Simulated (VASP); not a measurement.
## TiSi2: P into a neighbouring Ti vacancy

How hard is this move in TiSi2: P into a neighbouring Ti vacancy? Both ends are relaxed first, then a band of images between them. The start is a computed cell from the Materials Project.

Program: VASP 6.6.1. Level of theory: PBEsol; plane waves and PAW (Ti, Si), in the first sound run; inputs show where later runs differ. Results are calculated unless marked as measured.

Report form: the programs' logs are mostly left out.

### 1. The host crystal

The structure is orthorhombic, space group Cmcm (No. 63). Conventional cell: a = 3.530 Å, b = 13.519 Å, c = 3.565 Å, α = 90.00°, β = 90.00°, γ = 90.00°. Nearest to Ti lie 10 Si at 2.58 to 2.81 Å. Nearest to Si lie 4 Si at 2.51 Å and 4 Ti at 2.66 to 2.67 Å. Nearest to Si lie 2 Si at 2.38 Å and 6 Ti at 2.58 to 2.81 Å. Farther neighbours are not listed.

### 2. Relax the host

First cell and atoms are relaxed at a raised cutoff, so that later runs start from this functional's own cell.

Contents of INCAR:

```
SYSTEM = TiSi2
PREC = Accurate
ENCUT = 350
EDIFF = 1E-06
NELM = 120
ISMEAR = 0
SIGMA = 0.1
LREAL = .FALSE.
ALGO = Normal
GGA = PS
NBANDS = 18
LASPH = .TRUE.
LORBIT = 11
LWAVE = .FALSE.
LCHARG = .FALSE.
KPAR = 3
IBRION = 2
NSW = 40
ISIF = 3
EDIFFG = -0.02
POTIM = 0.4
```

Contents of POSCAR:

```
TiSi2
1.0
    1.7651050250     -6.7592815350      0.0000000000
    1.7651050250      6.7592815350      0.0000000000
    0.0000000000      0.0000000000      3.5651739700
Ti Si
2 4
Direct
    0.1031180800      0.8968819200      0.2500000000
    0.8968819200      0.1031180800      0.7500000000
    0.7503148200      0.2496851800      0.2500000000
    0.2496851800      0.7503148200      0.7500000000
    0.4417485500      0.5582514500      0.2500000000
    0.5582514500      0.4417485500      0.7500000000
```

Contents of KPOINTS:

```
Automatic mesh
0
Gamma
6 6 5
0 0 0
```

Potentials, in the order of the species: Ti and Si (PBE family, release 64).

The run is started by

```
> mpirun -np 3 vasp_std
```

Elapsed: 38 s, on 3 MPI ranks of Intel Xeon 6975P-C (Granite Rapids), shared host; peak memory 0.69 GiB; 1.9 min of CPU time.

The k-mesh is coarse for a metal. The PAW data sets were made with PBE, which is usual practice but a small mismatch for other functionals. The data set Ti keeps the semicore shell frozen, which is cheaper and a little less accurate. The run keeps the 8 symmetry operations of its start, so it cannot find a distortion of lower symmetry.

Relaxation path:

| step | energy less that of the first step (eV) | largest force (eV/Å) | pressure (GPa) | volume (Å³) |
| --- | --- | --- | --- | --- |
| 1 | 0.0000 | 0.1992 | -2.02 | 85.07 |
| 2 | -0.0114 | 0.1805 | 0.90 | 83.32 |
| 3 | -0.0117 | 0.1854 | 0.45 | 83.58 |
| 4 | -0.0162 | 0.0895 | 0.22 | 83.55 |
| 5 | -0.0173 | 0.0461 | 0.03 | 83.53 |
| 6 | -0.0173 | 0.0472 | 0.03 | 83.53 |
| 7 | -0.0178 | 0.0043 | -0.04 | 83.56 |

| conventional cell, symmetrised | before | after | change |
| --- | --- | --- | --- |
| a (Å) | 3.530 | 3.517 | -0.4 % |
| b (Å) | 13.519 | 13.335 | -1.4 % |
| c (Å) | 3.565 | 3.564 | -0.0 % |
| volume (Å³/atom) | 14.18 | 13.93 | -1.8 % |

The atoms that moved most (Å, as changes of fractional coordinates times the final cell):

| atom | dx | dy | dz | length |
| --- | --- | --- | --- | --- |
| Si6 | 0.000 | -0.024 | 0.000 | 0.024 |
| Si5 | 0.000 | 0.024 | 0.000 | 0.024 |
| Ti2 | 0.000 | -0.011 | 0.000 | 0.011 |
| Ti1 | 0.000 | 0.011 | 0.000 | 0.011 |

Final coordinates:

```cif
data_structure
_symmetry_space_group_name_H-M 'P 1'
_symmetry_Int_Tables_number 1
_cell_length_a 6.8953
_cell_length_b 6.8953
_cell_length_c 3.5637
_cell_angle_alpha 90.000
_cell_angle_beta 90.000
_cell_angle_gamma 150.449
_cell_volume 83.56
loop_
_atom_site_label
_atom_site_type_symbol
_atom_site_fract_x
_atom_site_fract_y
_atom_site_fract_z
_atom_site_occupancy
Ti1 Ti 0.10231 0.89769 0.25000 1
Ti2 Ti 0.89769 0.10231 0.75000 1
Si3 Si 0.75050 0.24950 0.25000 1
Si4 Si 0.24950 0.75050 0.75000 1
Si5 Si 0.43997 0.56003 0.25000 1
Si6 Si 0.56003 0.43997 0.75000 1
```

This step gave:

| Item | Value |
| --- | --- |
| electronic cycles | 46 |
| electrons | 24 |
| free energy (TOTEN) | -43.54 eV |
| energy at zero smearing | -43.54 eV |
| Fermi energy | 8.502 eV |
| metallic | yes |

The run ended after 7 ionic steps, 0.018 eV below its first step, once forces and stress met EDIFFG = -0.02.

### 3. Relax the start

This step: PBEsol; plane waves and PAW (Ti, P, Si) (VASP 6.6.1).

System of this step: Ti6Si16P. The cell holds 23 atoms: 6 Ti, 1 P and 16 Si. Cell: a = 7.762 Å, b = 7.762 Å, c = 7.034 Å, α = 76.9°, β = 76.9°, γ = 118.4°. It derives from TiSi2. Nearest the centre at fractional (0.750, 0.750, 0.125): P7 at 1.63 Å, Si19 at 2.10 Å, Si22 at 2.10 Å, Si23 at 2.10 Å, Si18 at 2.12 Å, Ti3 at 3.00 Å, Ti5 at 3.01 Å, Si16 at 3.29 Å.

A path needs two true minima; the start is relaxed with symmetry off.

Contents of INCAR:

```
SYSTEM = Ti6Si16P
PREC = Normal
ENCUT = 280
EDIFF = 1E-05
NELM = 120
ISMEAR = 1
SIGMA = 0.15
LREAL = Auto
ALGO = Fast
GGA = PS
NBANDS = 69
LASPH = .TRUE.
LORBIT = 11
LWAVE = .FALSE.
LCHARG = .FALSE.
KPAR = 3
IBRION = 2
NSW = 60
ISIF = 2
EDIFFG = -0.05
POTIM = 0.4
MAXMIX = 40
ISYM = 0
```

Contents of POSCAR:

```
Ti6Si16P
1.0
    1.7584946145      6.6672545977      3.5636577142
    1.7584946145     -6.6672545977      3.5636577142
    7.0339784580      0.0000000000      0.0000000000
Ti P Si
6 1 16
Direct
    0.5248476997      0.7270067830      0.6880189931
    0.0252986280      0.2272065204      0.4331683924
    0.0245827687      0.2274632886      0.9354617445
    0.9788886242      0.7741796446      0.5625692518
    0.4757146391      0.2715796055      0.3110824487
    0.4765507736      0.2718078974      0.8146130563
    0.9769489537      0.7730967420      0.0602653436
    0.8792661264      0.3763838231      0.1853038795
    0.8711765281      0.3778426140      0.6800364548
    0.3754304916      0.8757891650      0.4359946545
    0.3717727435      0.8761080574      0.9440515377
    0.6283303677      0.1253908840      0.0673779835
    0.6234978019      0.1274420456      0.5608035427
    0.1217417010      0.6244238866      0.3137685673
    0.1238070145      0.6256414737      0.8124330332
    0.1836626576      0.0634959267      0.1884818448
    0.1872669576      0.0645337109      0.6887380612
    0.6847202788      0.5624655339      0.4358770392
    0.6859885430      0.5691436401      0.9387167077
    0.3122162160      0.4360221139      0.0628833703
    0.3126230365      0.4318647162      0.5640318930
    0.8139596109      0.9334208917      0.3100062351
    0.8114825165      0.9292641405      0.8154829585
```

Contents of KPOINTS:

```
Automatic mesh
0
Gamma
3 3 3
0 0 0
```

PAW data sets: Ti, P and Si (PBE family, release 64).

The run is started by

```
> mpirun -np 3 vasp_std
```

Wall time 3.5 min (3 MPI ranks); peak memory 0.71 GiB; 10 min of CPU time.

This run has no spin polarisation. Its electron count is odd, so without a moment it is a metal by construction.

The steps of the relaxation:

| step | energy less that of the first step (eV) | largest force (eV/Å) |
| --- | --- | --- |
| 1 | 0.0000 | 1.1289 |
| 2 | -0.2322 | 0.7235 |
| 3 | -0.3684 | 0.8031 |
| 4 | -0.5113 | 0.6349 |
| 5 | -0.5611 | 0.6584 |
| 6 | -0.6449 | 0.7932 |
| 7 | -0.7204 | 0.9081 |
| 8 | -0.7809 | 0.9672 |
| 9 | -0.8934 | 0.9721 |
| 10 | -1.0257 | 0.8675 |
| 11 | -1.1650 | 0.5711 |
| 12 | -1.2760 | 0.4779 |
| 13 | -1.3136 | 0.4384 |
| 14 | -1.3760 | 0.3022 |
| 15 | -1.3874 | 0.3006 |
| 16 | -1.4168 | 0.2245 |
| 17 | -1.4182 | 0.2046 |
| 18 | -1.4301 | 0.0997 |
| 19 | -1.4309 | 0.1017 |
| 20 | -1.4349 | 0.0633 |
| 21 | -1.4351 | 0.0660 |
| 22 | -1.4366 | 0.0490 |

The atoms that moved most (Å):

| atom | dx | dy | dz | length |
| --- | --- | --- | --- | --- |
| P7 | 0.010 | -0.807 | -0.016 | 0.808 |
| Si23 | 0.035 | -0.290 | -0.080 | 0.303 |
| Si22 | 0.005 | -0.227 | -0.085 | 0.242 |
| Si20 | 0.104 | 0.132 | 0.064 | 0.180 |
| Si21 | -0.126 | 0.060 | 0.083 | 0.162 |
| Si19 | 0.068 | 0.116 | 0.075 | 0.154 |
| Si14 | -0.017 | 0.141 | 0.032 | 0.145 |
| Si18 | -0.077 | 0.090 | 0.084 | 0.145 |

The relaxed structure:

```xyz
23
Lattice="1.7585 6.6673 3.5637 1.7585 -6.6673 3.5637 7.0340 0.0000 0.0000" Properties=species:S:1:pos:R:3 pbc="T T T"
Ti    7.0404   -1.3160    4.3934
Ti    3.5143   -1.2824    0.8828
Ti    7.0340   -1.2945    0.9139
Ti    7.0212    1.4351    6.2408
Ti    3.4987    1.4445    2.6284
Ti    7.0449    1.4305    2.7084
P     3.5110    0.5517    6.2203
Si    3.5210    3.2771    4.4888
Si    7.0171    3.3819    4.4880
Si    5.2642   -3.2388    4.4474
Si    8.8190   -3.3497    4.4407
Si    1.7604    3.4644    2.6674
Si    5.2807    3.3716    2.6633
Si    3.5024   -3.2107    2.6909
Si    7.0376   -3.3282    2.6666
Si    1.7042    0.8500    0.8439
Si    5.3221    0.8616    0.8502
Si    5.1820    0.9052    4.5281
Si    8.8785    0.8951    4.5477
Si    1.8620   -0.6936    2.7302
Si    5.1503   -0.7355    2.7357
Si    5.2582   -1.0230    6.1424
Si    8.8318   -1.0749    6.1230
```

This step gave:

- electronic cycles: 181
- electrons: 93
- free energy (TOTEN): -156.3683 eV
- energy at zero smearing: -156.3708 eV
- Fermi energy: 8.14 eV

The run ended after 22 ionic steps, 1.437 eV below its first step, once the forces on the free atoms met EDIFFG = -0.05.

P moved by 0.81 Å, so this state is no longer the site that was set up, and the path will join the minima actually found.

### 4. Relax the end

The end state is relaxed in the same way, so that both ends share their errors.

INCAR is that of step 3.

Contents of POSCAR:

```
Ti6Si16P
1.0
    1.7584946145      6.6672545977      3.5636577142
    1.7584946145     -6.6672545977      3.5636577142
    7.0339784580      0.0000000000      0.0000000000
Ti P Si
6 1 16
Direct
    0.5236900565      0.7246401600      0.6886407581
    0.0245276037      0.2268947917      0.4348389787
    0.0180122233      0.2236714995      0.9421263705
    0.9788188175      0.7755324636      0.5610993816
    0.4715120482      0.2717804441      0.3147274412
    0.4765348273      0.2698719917      0.8159112089
    0.5246708332      0.7279579509      0.1868398219
    0.8746188233      0.3748489800      0.1901245046
    0.8697675668      0.3676001635      0.6899220741
    0.3705500431      0.8714505974      0.4391055955
    0.3759435029      0.8788967195      0.9372362470
    0.6299236182      0.1269167897      0.0604327969
    0.6199369690      0.1215643549      0.5657134684
    0.1234006634      0.6227349647      0.3184515621
    0.1276038824      0.6271785200      0.8117145715
    0.1830454272      0.0629442005      0.1885990625
    0.1853478836      0.0683892286      0.6879008642
    0.6758226637      0.5603363368      0.4452933240
    0.6860427996      0.5583397986      0.9406583471
    0.3134942311      0.4317874617      0.0601234222
    0.3159407331      0.4370449750      0.5603147699
    0.8148914257      0.9341178323      0.3115952726
    0.8118233903      0.9328427660      0.8114317729
```

KPOINTS is that of step 3.

The run is started by

```
> mpirun -np 3 vasp_std
```

The job ended after 6.5 min (3 MPI ranks; peak memory 0.71 GiB; 17 min of CPU time).

The steps of the relaxation (22 of 26):

| step | energy less that of the first step (eV) | largest force (eV/Å) |
| --- | --- | --- |
| 1 | 0.0000 | 1.3001 |
| 2 | -0.2873 | 0.8152 |
| 3 | -0.4322 | 0.6272 |
| 5 | -0.6505 | 0.7174 |
| 6 | -0.7533 | 0.7748 |
| 7 | -0.8024 | 0.7111 |
| 8 | -0.8959 | 0.5993 |
| 9 | -0.9551 | 0.4706 |
| 11 | -1.1002 | 0.5717 |
| 12 | -1.1704 | 0.4957 |
| 13 | -1.1837 | 0.6244 |
| 14 | -1.2485 | 0.5481 |
| 15 | -1.2686 | 0.5944 |
| 16 | -1.3213 | 0.5173 |
| 18 | -1.4092 | 0.3747 |
| 19 | -1.4384 | 0.3893 |
| 20 | -1.4748 | 0.1842 |
| 21 | -1.4813 | 0.2528 |
| 22 | -1.4952 | 0.1136 |
| 24 | -1.5012 | 0.0527 |
| 25 | -1.5017 | 0.0617 |
| 26 | -1.5036 | 0.0333 |

The atoms that moved most (Å):

| atom | dx | dy | dz | length |
| --- | --- | --- | --- | --- |
| P7 | -0.010 | 0.798 | -0.009 | 0.798 |
| Si18 | -0.056 | 0.261 | 0.141 | 0.302 |
| Si19 | 0.020 | 0.200 | 0.108 | 0.228 |
| Si22 | -0.084 | -0.122 | -0.101 | 0.179 |
| Si16 | -0.103 | -0.107 | -0.065 | 0.162 |
| Si17 | 0.120 | -0.042 | -0.080 | 0.151 |
| Si23 | 0.109 | -0.079 | -0.062 | 0.148 |
| Si8 | -0.018 | -0.132 | 0.000 | 0.133 |

The relaxed structure:

```xyz
23
Lattice="1.7585 6.6673 3.5637 1.7585 -6.6673 3.5637 7.0340 0.0000 0.0000" Properties=species:S:1:pos:R:3 pbc="T T T"
Ti    7.0473   -1.4346    4.4429
Ti    3.5078   -1.4316    0.8466
Ti    7.0522   -1.4449    0.9265
Ti    7.0351    1.3177    6.2864
Ti    3.5201    1.2941    2.6389
Ti    7.0468    1.2826    2.6701
P     3.5070   -0.5575    4.4551
Si    3.5166    3.2000    4.4522
Si    7.0276    3.2955    4.4580
Si    5.2735   -3.3343    4.4518
Si    8.8102   -3.4529    4.4295
Si    1.7540    3.3959    2.6281
Si    5.2940    3.2811    2.6328
Si    3.4887   -3.3305    2.6762
Si    7.0484   -3.4256    2.6736
Si    1.6563    0.6936    0.8114
Si    5.4052    0.7380    0.8238
Si    5.2497    1.0310    4.5459
Si    8.8249    1.0511    4.5423
Si    1.8103   -0.8383    2.7066
Si    5.2300   -0.8708    2.7032
Si    5.1830   -0.9168    6.1321
Si    8.8842   -0.8858    6.1551
```

This step gave:

| Item | Value |
| --- | --- |
| electronic cycles | 211 |
| free energy (TOTEN) | -156.3666 eV |
| energy at zero smearing | -156.3691 eV |
| Fermi energy | 8.141 eV |

The run ended after 26 ionic steps, 1.504 eV below its first step, once the forces on the free atoms met EDIFFG = -0.05.

(Part 1 of 2 ends here.)

[Lines on the potential files, build, host, timing and source positions are cut from VASP's logs without a mark.]

[Logs are printed without paths, hosts, clocks, repeated set-up lines and the standing remarks that a program may print on its own settings, such as how far it seeks lower states.]

[Hosts, paths, dates, database ids (printed as entryN), source tags and the programs' standing remarks are cut or masked in the printed files.]

[Runs that stopped without an error message from VASP are left out.]
